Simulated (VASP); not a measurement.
Data:

```xyz
2
Lattice="0.0000 3.1885 3.0957 3.1885 0.0000 3.0957 3.1885 3.1885 0.0000" Properties=species:S:1:pos:R:3 pbc="T T T"
Cd     3.1885     6.3771     3.0957
Se     1.5943     1.5943     1.5478
```

All values below come from PBE GGA, VASP's PBE PAW potentials (set 64) (plane waves; VASP). Settings: 480 eV cut-off, 8×8×8 Γ-centred mesh, Gaussian smearing of 0.050 eV, potentials Cd Se.

**Question.** Give the stress tensor in GPa (positive for a compressed cell).

**Answer.** 
```
-2.26   0.00   0.00
 0.00  -2.26   0.00
 0.00   0.00  -1.72
```
The pressure is its mean diagonal, -2.08 GPa.

The compound is CdSe in the zinc blende structure, whereas wurtzite is the usual form. This cell was strained or had an atom moved on purpose.
